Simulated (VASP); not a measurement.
Method: PBE GGA with D4 dispersion, VASP's PBE PAW potentials (set 64) (plane waves; VASP).

Input for VASP

POSCAR:
```
Li2Se
1
    0.0000000000     2.9975022554     2.9975022554
    2.9975022554     0.0000000000     2.9975022554
    2.9975022554     2.9975022554     0.0000000000
Li Se
2 1
Direct
  0.2500000000   0.2500000000   0.2500000000
  0.7500000000   0.7500000000   0.7500000000
  0.0000000000   0.0000000000   0.0000000000
```

### KPOINTS
```
Automatic mesh
0
Gamma
7 7 7
0 0 0
```

INCAR:
```
ALGO = Normal
EDIFF = 1E-7
ENCUT = 520
GGA = PE
ISIF = 2
ISMEAR = 0
IVDW = 13
LASPH = .True.
LCHARG = .False.
LMAXMIX = 4
LREAL = .False.
LWAVE = .False.
NELM = 100
PREC = Accurate
SIGMA = 0.05
SYSTEM = Li2Se
```

POTCAR, in this order: Li_sv Se (PBE.64 set). Program: vasp_std.

The resulting files:

**OSZICAR**
```
       N       E                     dE             d eps       ncg     rms          rms(c)
DAV:   1     0.363674708972E+02    0.36367E+02   -0.56497E+03   400   0.116E+03
DAV:   2    -0.535493286602E+01   -0.41722E+02   -0.40680E+02   516   0.187E+02
DAV:   3    -0.110651050825E+02   -0.57102E+01   -0.56961E+01   666   0.538E+01
DAV:   4    -0.113103083104E+02   -0.24520E+00   -0.24500E+00   618   0.128E+01
DAV:   5    -0.113143389355E+02   -0.40306E-02   -0.40304E-02   574   0.146E+00    0.274E+00
DAV:   6    -0.111378090126E+02    0.17653E+00   -0.32135E-01   428   0.253E+00    0.172E+00
DAV:   7    -0.111246073920E+02    0.13202E-01   -0.15874E-01   550   0.192E+00    0.730E-01
DAV:   8    -0.111321961659E+02   -0.75888E-02   -0.19052E-02   500   0.990E-01    0.194E-01
DAV:   9    -0.111323394897E+02   -0.14332E-03   -0.11675E-03   570   0.205E-01    0.101E-01
DAV:  10    -0.111326743256E+02   -0.33484E-03   -0.59745E-04   428   0.151E-01    0.380E-02
DAV:  11    -0.111326772736E+02   -0.29480E-05   -0.32271E-05   544   0.379E-02    0.576E-03
DAV:  12    -0.111326823260E+02   -0.50524E-05   -0.77146E-06   442   0.190E-02    0.323E-03
DAV:  13    -0.111326819603E+02    0.36577E-06   -0.13324E-07   612   0.328E-03    0.116E-03
DAV:  14    -0.111326818455E+02    0.11474E-06   -0.39554E-08   408   0.145E-03    0.850E-05
DAV:  15    -0.111326818538E+02   -0.82632E-08   -0.28715E-09   230   0.580E-04
   1 F= -.11480156E+02 E0= -.11480156E+02  d E =-.408450E-15
```

File OUTCAR:
```
------------------------ aborting loop because EDIFF is reached ----------------------------------------
  Edisp (eV):   -0.34747
  FORCE on cell =-STRESS in cart. coord.  units (eV):
  Direction    XX          YY          ZZ          XY          YZ          ZX
  --------------------------------------------------------------------------------------
  Total      -0.34536    -0.34536    -0.34536     0.00000     0.00000    -0.00000
  in kB     -10.27242   -10.27242   -10.27242     0.00000     0.00000    -0.00000
  external pressure =      -10.27 kB  Pullay stress =        0.00 kB
  volume of cell :       53.87
      direct lattice vectors                 reciprocal lattice vectors
     0.000000000  2.997502255  2.997502255    -0.166805546  0.166805546  0.166805546
     2.997502255  0.000000000  2.997502255     0.166805546 -0.166805546  0.166805546
     2.997502255  2.997502255  0.000000000     0.166805546  0.166805546 -0.166805546
 POSITION                                       TOTAL-FORCE (eV/Angst)
 -----------------------------------------------------------------------------------
      1.49875      1.49875      1.49875         0.000000     -0.000000     -0.000000
      4.49625      4.49625      4.49625        -0.000000     -0.000000      0.000000
      0.00000      0.00000      0.00000        -0.000000      0.000000     -0.000000
 -----------------------------------------------------------------------------------
    total drift:                                0.000000     -0.000000      0.000000
  FREE ENERGIE OF THE ION-ELECTRON SYSTEM (eV)
  ---------------------------------------------------
  free  energy   TOTEN  =       -11.4801558952 eV

  energy  without entropy=      -11.4801558952  energy(sigma->0) =      -11.48015590
```
(Selected blocks of OUTCAR.)

The compound is Li2Se in the antifluorite structure. This cell is one point of a volume scan, at 1.03 of the reference volume.
